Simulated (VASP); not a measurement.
These are PBE GGA, VASP's PBE PAW potentials (set 64) (plane waves; VASP) values and carry that method's errors.

Input for VASP

**KPOINTS**
```
kpoints
0
Gamma
 1 1 1
0 0 0
```

POSCAR:
```
Sn24O48
1
    9.6469147714     0.0000000000     0.0000000000
    0.0000000000     9.6469147714     0.0000000000
    0.0000000000     0.0000000000     9.7206010370
Sn O
24 48
Direct
  0.2500000000   0.2500000000   0.1666670000
  1.0000000000   0.0000000000   1.0000000000
  0.2500000000   0.2500000000   0.5000000000
  1.0000000000   0.0000000000   0.3333330000
  0.2500000000   0.2500000000   0.8333330000
  1.0000000000   0.0000000000   0.6666670000
  0.2500000000   0.7500000000   0.1666670000
  1.0000000000   0.5000000000   1.0000000000
  0.2500000000   0.7500000000   0.5000000000
  1.0000000000   0.5000000000   0.3333330000
  0.2500000000   0.7500000000   0.8333330000
  1.0000000000   0.5000000000   0.6666670000
  0.7500000000   0.2500000000   0.1666670000
  0.5000000000   0.0000000000   1.0000000000
  0.7500000000   0.2500000000   0.5000000000
  0.5000000000   0.0000000000   0.3333330000
  0.7500000000   0.2500000000   0.8333330000
  0.5000000000   0.0000000000   0.6666670000
  0.7500000000   0.7500000000   0.1666670000
  0.5000000000   0.5000000000   1.0000000000
  0.7500000000   0.7500000000   0.5000000000
  0.5000000000   0.5000000000   0.3333330000
  0.7500000000   0.7500000000   0.8333330000
  0.5000000000   0.5000000000   0.6666670000
  0.0967213907   0.4032786093   0.1666670000
  0.4032786093   0.0967213907   0.1666670000
  0.3467213907   0.3467213907   0.0000000000
  0.1532786093   0.1532786093   1.0000000000
  0.0967213907   0.4032786093   0.5000000000
  0.4032786093   0.0967213907   0.5000000000
  0.3467213907   0.3467213907   0.3333330000
  0.1532786093   0.1532786093   0.3333330000
  0.0967213907   0.4032786093   0.8333330000
  0.4032786093   0.0967213907   0.8333330000
  0.3467213907   0.3467213907   0.6666670000
  0.1532786093   0.1532786093   0.6666670000
  0.0967213907   0.9032786093   0.1666670000
  0.4032786093   0.5967213907   0.1666670000
  0.3467213907   0.8467213907   1.0000000000
  0.1532786093   0.6532786093   0.0000000000
  0.0967213907   0.9032786093   0.5000000000
  0.4032786093   0.5967213907   0.5000000000
  0.3467213907   0.8467213907   0.3333330000
  0.1532786093   0.6532786093   0.3333330000
  0.0967213907   0.9032786093   0.8333330000
  0.4032786093   0.5967213907   0.8333330000
  0.3467213907   0.8467213907   0.6666670000
  0.1532786093   0.6532786093   0.6666670000
  0.5967213907   0.4032786093   0.1666670000
  0.9032786093   0.0967213907   0.1666670000
  0.8467213907   0.3467213907   0.0000000000
  0.6532786093   0.1532786093   1.0000000000
  0.5967213907   0.4032786093   0.5000000000
  0.9032786093   0.0967213907   0.5000000000
  0.8467213907   0.3467213907   0.3333330000
  0.6532786093   0.1532786093   0.3333330000
  0.5967213907   0.4032786093   0.8333330000
  0.9032786093   0.0967213907   0.8333330000
  0.8467213907   0.3467213907   0.6666670000
  0.6532786093   0.1532786093   0.6666670000
  0.5967213907   0.9032786093   0.1666670000
  0.9032786093   0.5967213907   0.1666670000
  0.8467213907   0.8467213907   1.0000000000
  0.6532786093   0.6532786093   0.0000000000
  0.5967213907   0.9032786093   0.5000000000
  0.9032786093   0.5967213907   0.5000000000
  0.8467213907   0.8467213907   0.3333330000
  0.6532786093   0.6532786093   0.3333330000
  0.5967213907   0.9032786093   0.8333330000
  0.9032786093   0.5967213907   0.8333330000
  0.8467213907   0.8467213907   0.6666670000
  0.6532786093   0.6532786093   0.6666670000
```

INCAR:
```
SYSTEM=Sn24O48
PREC=Normal; ENCUT=400; LREAL=Auto
LASPH=.TRUE.; SYMPREC=1E-4
EDIFF=1E-6; NELM=100; NELMIN=4
ALGO=Fast; LMAXMIX=4
ISMEAR=0; SIGMA=0.05
GGA=PE
LWAVE=.FALSE.; LCHARG=.FALSE.; LORBIT=11
LVHAR=.TRUE.
```

POTCAR, in this order: Sn O (PBE.64 set). Program: vasp_gam. Read from the step before: WAVECAR.

At this cut-off the stress carries a Pulay error, which pulls relaxed volumes low. The supercell is sampled at Γ alone, which is coarse: total energies, pressure and levels can be off, energies of defects by several tenths of an eV.

### Question
What does the run give for the energy per atom (σ→0)?

### Answer

- energy per atom (σ→0): -6.255 eV/atom

OSZICAR:
```
       N       E                     dE             d eps       ncg     rms          rms(c)
DAV:   1    -0.450367906441E+03   -0.45037E+03   -0.83281E-06   568   0.493E-03    0.183E-03
RMM:   2    -0.450367906208E+03    0.23380E-06   -0.48292E-07   286   0.134E-03    0.314E-04
RMM:   3    -0.450367906184E+03    0.24047E-07   -0.63240E-08   210   0.531E-04    0.202E-04
RMM:   4    -0.450367906216E+03   -0.32618E-07    0.00000E+00   118   0.298E-04
   1 F= -.45036791E+03 E0= -.45036791E+03  d E =-.663618E-17
```

The cell is a supercell of rutile SnO2 (cassiterite), the stable phase at ambient conditions.
